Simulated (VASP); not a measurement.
Data:

```xyz
5
Lattice="4.0422 0.0000 0.0000 0.0000 4.0422 0.0000 0.0000 0.0000 4.0422" Properties=species:S:1:pos:R:3 pbc="T T T"
Ba     0.0000     0.0000     0.0000
Li     2.0211     2.0211     2.0211
F      0.0000     2.0211     2.0211
F      2.0211     0.0000     2.0211
F      2.0211     2.0211     0.0000
```

Calculation: PBE GGA, VASP's PBE PAW potentials (set 64) (plane waves; VASP). Run with 500 eV cut-off, Gaussian smearing of 0.050 eV, potentials Ba_sv Li_sv F.

Unless said otherwise, spin-orbit coupling is left out, though it shifts the bands of the heavy elements here.

Question: Predict the band gap (along the path) with the smallest direct gap where there is one.

Answer: 
```yaml
band gap (along the path): 6.59 eV
smallest direct gap (along the path): 6.59 eV
```

Only differences to runs with the same potentials and settings are physical.

The structure comes from a computed database's BaLiF3 entry (Pm-3m); how it stands against other phases isn't given here. It was relaxed first.
